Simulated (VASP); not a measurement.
All values below come from PBE GGA, VASP's PBE PAW potentials (set 64) (plane waves; VASP).

VASP ran on this input.

### POSCAR
```
Ir(211) slab
1
    6.7062055788     0.0000000000     0.0000000000
    0.0000000000     2.7377969646    -0.0000000000
   -0.0000000000    -0.0000000000    24.6083420065
Ir
12
Direct
  0.6763462093   0.2500000000   0.3298942803
  0.9980407160   0.7500000000   0.3587005929
  0.3293823490   0.2500000000   0.3840232843
  0.6615886542   0.7500000000   0.4213432166
  0.0023541154   0.2500000000   0.4532385412
  0.3344502401   0.7500000000   0.4834509837
  0.6655497599   0.2500000000   0.5165490163
  0.9976458846   0.7500000000   0.5467614588
  0.3384113458   0.2500000000   0.5786567834
  0.6706176510   0.7500000000   0.6159767157
  0.0019592840   0.2500000000   0.6412994071
  0.3236537907   0.7500000000   0.6701057197
```

INCAR:
```
# general
SYSTEM  = Ir(211) slab
PREC    = Normal
ENCUT   = 400   # plane-wave cut-off (eV)
LREAL   = .False.   # projection in real space or not
LASPH   = .True.   # aspherical one-centre terms

# electronic loop
EDIFF   = 1E-5   # SCF stop (eV)
NELM    = 100   # most electronic steps
NELMIN  = 4
ALGO    = Normal   # blocked Davidson
LMAXMIX = 6

# smearing
ISMEAR  = 1   # Methfessel-Paxton
SIGMA   = 0.1   # width (eV)

# functional
GGA     = PE   # PBE

# ions
IBRION  = 2   # conjugate gradients
NSW     = 120
ISIF    = 2   # forces and stress, cell fixed
EDIFFG  = -0.03   # ionic stop

# output
LWAVE   = .True.
LCHARG  = .False.

# other
LDIPOL  = .True.
IDIPOL  = 3
DIPOL   = 0.5 0.5 0.5
```

File KPOINTS:
```
kpoints
0
gamma
4 10 1
```

POTCAR, in this order: Ir (PBE.64 set). Program: vasp_std.

The resulting files:

### OUTCAR
```
 ion  position               nearest neighbor table
   1  0.676  0.250  0.330-   4 2.64   4 2.64   2 2.65   2 2.65   3 2.68
   2  0.998  0.750  0.359-   1 2.65   1 2.65   3 2.68   3 2.68   5 2.70   5 2.70   4 2.73
   3  0.329  0.250  0.384-   1 2.68   2 2.68   2 2.68   4 2.77   4 2.77   5 2.78   6 2.80   6 2.80
  LATTYP: Found a simple orthorhombic cell.
 ALAT       =     2.7377969646
 B/A-ratio  =     2.4494897414
 C/A-ratio  =     8.9883736174
 Subroutine PRICEL returns:
 Original cell was already a primitive cell.
 Subroutine GETGRP returns: Found  4 space group operations
The static configuration has the point symmetry S_2 .
 The point group associated with its full space group is C_2h.
The dynamic configuration has the point symmetry S_2 .
 Subroutine INISYM returns: Found  4 space group operations
 Subroutine IBZKPT returns following result:
 Found     18 irreducible k-points:

 Following reciprocal coordinates:
            Coordinates               Weight
  0.000000  0.000000  0.000000      1.000000
  0.250000  0.000000  0.000000      2.000000
  0.500000  0.000000  0.000000      1.000000
  0.000000  0.100000  0.000000      2.000000
  0.250000  0.100000  0.000000      4.000000
  0.500000  0.100000  0.000000      2.000000
  0.000000  0.200000  0.000000      2.000000
  0.250000  0.200000  0.000000      4.000000
  0.500000  0.200000  0.000000      2.000000
  0.000000  0.300000  0.000000      2.000000
  0.250000  0.300000  0.000000      4.000000
  0.500000  0.300000  0.000000      2.000000
  0.000000  0.400000  0.000000      2.000000
  0.250000  0.400000  0.000000      4.000000
  0.500000  0.400000  0.000000      2.000000
  0.000000  0.500000  0.000000      1.000000
  0.250000  0.500000  0.000000      2.000000
  0.500000  0.500000  0.000000      1.000000
   k-points           NKPTS =     18   k-points in BZ     NKDIM =     18   number of bands    NBANDS=     64
   number of dos      NEDOS =    301   number of ions     NIONS =     12
...
```

File OSZICAR:
```
...
DAV:  23    -0.100063366152E+03   -0.19287E-04   -0.12425E-05  1576   0.145E-02    0.217E-02
DAV:  24    -0.100063382880E+03   -0.16728E-04   -0.51773E-06  1448   0.133E-02    0.647E-03
DAV:  25    -0.100063396267E+03   -0.13387E-04   -0.36926E-06  1360   0.889E-03    0.561E-03
DAV:  26    -0.100063399735E+03   -0.34672E-05   -0.13618E-06  1344   0.845E-03
   1 F= -.10006340E+03 E0= -.10006033E+03  d E =-.100063E+03
       N       E                     dE             d eps       ncg     rms          rms(c)
DAV:   1    -0.100064087112E+03   -0.69084E-03   -0.32014E-01  2304   0.185E+00    0.644E-02
DAV:   2    -0.100064577559E+03   -0.49045E-03   -0.50628E-03  3400   0.386E-01    0.798E-02
DAV:   3    -0.100064558652E+03    0.18907E-04   -0.18777E-04  3344   0.805E-02    0.648E-02
DAV:   4    -0.100064551710E+03    0.69422E-05   -0.83755E-05  2320   0.732E-02
   2 F= -.10006455E+03 E0= -.10006146E+03  d E =-.115197E-02
       N       E                     dE             d eps       ncg     rms          rms(c)
DAV:   1    -0.100064480114E+03    0.78538E-04   -0.19943E-01  2312   0.147E+00    0.669E-02
DAV:   2    -0.100064903693E+03   -0.42358E-03   -0.36191E-03  3536   0.333E-01    0.144E-01
DAV:   3    -0.100064727862E+03    0.17583E-03   -0.68437E-04  3440   0.229E-01    0.685E-02
DAV:   4    -0.100064715547E+03    0.12315E-04   -0.88331E-05  2888   0.712E-02    0.589E-02
DAV:   5    -0.100064704810E+03    0.10737E-04   -0.38929E-05  1984   0.546E-02    0.504E-02
DAV:   6    -0.100064692698E+03    0.12112E-04   -0.16240E-04  3280   0.574E-02    0.228E-02
DAV:   7    -0.100064685621E+03    0.70768E-05   -0.14785E-05  1464   0.420E-02
   3 F= -.10006469E+03 E0= -.10006155E+03  d E =-.128589E-02
       N       E                     dE             d eps       ncg     rms          rms(c)
DAV:   1    -0.100065045354E+03   -0.35266E-03   -0.31386E-01  2312   0.183E+00    0.675E-02
DAV:   2    -0.100065584825E+03   -0.53947E-03   -0.50776E-03  3584   0.408E-01    0.116E-01
DAV:   3    -0.100065468647E+03    0.11618E-03   -0.48258E-04  3672   0.180E-01    0.551E-02
DAV:   4    -0.100065453905E+03    0.14743E-04   -0.14898E-04  3176   0.898E-02    0.553E-02
DAV:   5    -0.100065426486E+03    0.27418E-04   -0.12757E-04  3152   0.864E-02    0.417E-02
DAV:   6    -0.100065410577E+03    0.15910E-04   -0.14663E-04  3544   0.708E-02    0.198E-02
DAV:   7    -0.100065405616E+03    0.49607E-05   -0.15706E-05  1432   0.412E-02
   4 F= -.10006541E+03 E0= -.10006226E+03  d E =-.719995E-03
       N       E                     dE             d eps       ncg     rms          rms(c)
DAV:   1    -0.100065275614E+03    0.13496E-03   -0.36432E-01  2304   0.197E+00    0.725E-02
DAV:   2    -0.100065858077E+03   -0.58246E-03   -0.57196E-03  3544   0.429E-01    0.109E-01
DAV:   3    -0.100065763893E+03    0.94183E-04   -0.43398E-04  3688   0.169E-01    0.557E-02
DAV:   4    -0.100065756859E+03    0.70345E-05   -0.20182E-04  3352   0.100E-01    0.667E-02
DAV:   5    -0.100065720101E+03    0.36758E-04   -0.18057E-04  3376   0.100E-01    0.457E-02
DAV:   6    -0.100065702399E+03    0.17702E-04   -0.17717E-04  3664   0.818E-02    0.241E-02
DAV:   7    -0.100065694107E+03    0.82915E-05   -0.21884E-05  1584   0.496E-02
   5 F= -.10006569E+03 E0= -.10006254E+03  d E =-.100849E-02
       N       E                     dE             d eps       ncg     rms          rms(c)
DAV:   1    -0.100065908444E+03   -0.20604E-03   -0.10255E-01  2320   0.103E+00    0.388E-02
DAV:   2    -0.100066076331E+03   -0.16789E-03   -0.16550E-03  3568   0.220E-01    0.542E-02
DAV:   3    -0.100066058648E+03    0.17683E-04   -0.13235E-04  2976   0.921E-02    0.345E-02
DAV:   4    -0.100066049764E+03    0.88837E-05   -0.30669E-05  1776   0.480E-02
   6 F= -.10006605E+03 E0= -.10006288E+03  d E =-.355657E-03
       N       E                     dE             d eps       ncg     rms          rms(c)
DAV:   1    -0.100066004523E+03    0.54125E-04   -0.14518E-01  2312   0.123E+00    0.552E-02
DAV:   2    -0.100066234045E+03   -0.22952E-03   -0.22388E-03  3536   0.254E-01    0.785E-02
DAV:   3    -0.100066189981E+03    0.44064E-04   -0.22561E-04  3456   0.125E-01    0.479E-02
DAV:   4    -0.100066178168E+03    0.11812E-04   -0.56630E-05  2056   0.622E-02    0.428E-02
DAV:   5    -0.100066168236E+03    0.99324E-05   -0.79615E-05  2496   0.773E-02
   7 F= -.10006617E+03 E0= -.10006300E+03  d E =-.474129E-03
       N       E                     dE             d eps       ncg     rms          rms(c)
DAV:   1    -0.100066244390E+03   -0.66221E-04   -0.92868E-02  2320   0.981E-01    0.326E-02
DAV:   2    -0.100066385328E+03   -0.14094E-03   -0.13876E-03  3280   0.188E-01    0.416E-02
DAV:   3    -0.100066379238E+03    0.60899E-05   -0.65082E-05  2432   0.647E-02    0.310E-02
DAV:   4    -0.100066375870E+03    0.33685E-05   -0.27443E-05  1744   0.479E-02
   8 F= -.10006638E+03 E0= -.10006319E+03  d E =-.207634E-03
       N       E                     dE             d eps       ncg     rms          rms(c)
DAV:   1    -0.100066327428E+03    0.51810E-04   -0.13399E-01  2304   0.117E+00    0.480E-02
DAV:   2    -0.100066526250E+03   -0.19882E-03   -0.20125E-03  3480   0.243E-01    0.698E-02
DAV:   3    -0.100066495382E+03    0.30868E-04   -0.12133E-04  3184   0.924E-02    0.450E-02
DAV:   4    -0.100066487449E+03    0.79324E-05   -0.17117E-05  1600   0.354E-02
   9 F= -.10006649E+03 E0= -.10006327E+03  d E =-.319213E-03
       N       E                     dE             d eps       ncg     rms          rms(c)
DAV:   1    -0.100065609491E+03    0.88589E-03   -0.53555E-01  2304   0.235E+00    0.923E-02
DAV:   2    -0.100066627687E+03   -0.10182E-02   -0.88804E-03  3480   0.546E-01    0.176E-01
DAV:   3    -0.100066303730E+03    0.32396E-03   -0.14012E-03  3736   0.321E-01    0.999E-02
DAV:   4    -0.100066263715E+03    0.40016E-04   -0.10988E-04  2952   0.650E-02    0.821E-02
DAV:   5    -0.100066256460E+03    0.72542E-05   -0.91692E-05  3040   0.795E-02
  10 F= -.10006626E+03 E0= -.10006304E+03  d E =-.882244E-04
       N       E                     dE             d eps       ncg     rms          rms(c)
DAV:   1    -0.100066138762E+03    0.12495E-03   -0.25320E-01  2304   0.160E+00    0.619E-02
DAV:   2    -0.100066636816E+03   -0.49805E-03   -0.46038E-03  3464   0.386E-01    0.113E-01
DAV:   3    -0.100066506557E+03    0.13026E-03   -0.74027E-04  3664   0.227E-01    0.658E-02
DAV:   4    -0.100066481277E+03    0.25280E-04   -0.12923E-04  3216   0.925E-02    0.398E-02
DAV:   5    -0.100066469822E+03    0.11455E-04   -0.25205E-05  1656   0.478E-02    0.369E-02
DAV:   6    -0.100066464840E+03    0.49820E-05   -0.78364E-05  2904   0.554E-02
  11 F= -.10006646E+03 E0= -.10006325E+03  d E =-.296604E-03
       N       E                     dE             d eps       ncg     rms          rms(c)
DAV:   1    -0.100066445680E+03    0.24142E-04   -0.17712E-02  2320   0.432E-01    0.204E-02
DAV:   2    -0.100066484875E+03   -0.39194E-04   -0.33617E-04  3520   0.109E-01    0.390E-02
DAV:   3    -0.100066471143E+03    0.13732E-04   -0.61956E-05  2136   0.746E-02    0.184E-02
DAV:   4    -0.100066469105E+03    0.20380E-05   -0.97847E-06  1288   0.260E-02
  12 F= -.10006647E+03 E0= -.10006326E+03  d E =-.300869E-03
       N       E                     dE             d eps       ncg     rms          rms(c)
DAV:   1    -0.100066517660E+03   -0.46517E-04   -0.93122E-02  2304   0.978E-01    0.411E-02
DAV:   2    -0.100066674879E+03   -0.15722E-03   -0.15405E-03  3504   0.219E-01    0.495E-02
DAV:   3    -0.100066652777E+03    0.22102E-04   -0.16091E-04  3360   0.103E-01    0.277E-02
DAV:   4    -0.100066645724E+03    0.70533E-05   -0.29901E-05  1768   0.471E-02
  13 F= -.10006665E+03 E0= -.10006344E+03  d E =-.176619E-03
```

### OUTCAR
```
------------------------ aborting loop because EDIFF is reached ----------------------------------------
  FORCE on cell =-STRESS in cart. coord.  units (eV):
  Direction    XX          YY          ZZ          XY          YZ          ZX
  --------------------------------------------------------------------------------------
  Total       -6.8568181     -9.2253826     -0.0103741      0.0000000      0.0000000     -0.1679025
  in kB      -24.3149152    -32.7140653     -0.0367874      0.0000000      0.0000000     -0.5953980
  external PRESSURE =     -19.0219226 kB  Pullay stress =       0.0000000 kB
  volume of cell :      451.81
      direct lattice vectors                 reciprocal lattice vectors
     6.706205579  0.000000000  0.000000000     0.149115620  0.000000000  0.000000000
     0.000000000  2.737796965  0.000000000     0.000000000  0.365257180  0.000000000
     0.000000000  0.000000000 24.608342006     0.000000000  0.000000000  0.040636626
 POSITION                                       TOTAL-FORCE (eV/Angst)
 -----------------------------------------------------------------------------------
      4.54983      0.68445      8.12281         0.003386      0.000000      0.010536
      0.00413      2.05335      8.82572         0.008705     -0.000000     -0.015417
      2.22211      0.68445      9.44345         0.008912      0.000000      0.003927
      4.44889      2.05335     10.37523         0.010772      0.000000     -0.007926
      0.02130      0.68445     11.15202         0.008895      0.000000     -0.001439
      2.24597      2.05335     11.89301         0.003797      0.000000      0.000243
      4.46024      0.68445     12.71533        -0.003797      0.000000     -0.000243
      6.68490      2.05335     13.45632        -0.008895      0.000000      0.001439
      2.25732      0.68445     14.23311        -0.010772     -0.000000      0.007926
      4.48410      2.05335     15.16489        -0.008912      0.000000     -0.003927
      6.70208      0.68445     15.78262        -0.008705      0.000000      0.015417
      2.15637      2.05335     16.48553        -0.003386     -0.000000     -0.010536
 -----------------------------------------------------------------------------------
    total drift:                                0.000000      0.000000     -0.000000
  FREE ENERGIE OF THE ION-ELECTRON SYSTEM (eV)
  ---------------------------------------------------
  free  energy   TOTEN  =      -100.0666457238 eV

  energy  without entropy=     -100.0570299933  energy(sigma->0) =     -100.06344048

 reached required accuracy - stopping structural energy minimisation
```
(Selected blocks of OUTCAR.)

File CONTCAR:
```
Ir(211) slab
   1.00000000000000
     6.7062055787999997    0.0000000000000000    0.0000000000000000
     0.0000000000000000    2.7377969646000002    0.0000000000000000
     0.0000000000000000    0.0000000000000000   24.6083420064999991
  Ir
    12
Direct
     0.6784511811304974    0.2500000000000000    0.3300837463107646
     0.0006155308824988    0.7500000000000000    0.3586473807860296
     0.3313506315887721    0.2500000000000000    0.3837501131761523
     0.6633985575102935    0.7500000000000000    0.4216143098782920
     0.0031767331140232    0.2500000000000000    0.4531806574490183
     0.3349086291343076    0.7500000000000000    0.4832919565763751
     0.6650913708656924    0.2500000000000000    0.5167080434236246
     0.9968232668859767    0.7500000000000000    0.5468193425509817
     0.3366014424897064    0.2500000000000000    0.5783856901217078
     0.6686493684112279    0.7500000000000000    0.6162498868238480
     0.9993844691175013    0.2500000000000000    0.6413526192139705
     0.3215488188695025    0.7500000000000000    0.6699162536892354
```

The cell is a thin slab with vacuum, built from Ir (fcc): (211) face.
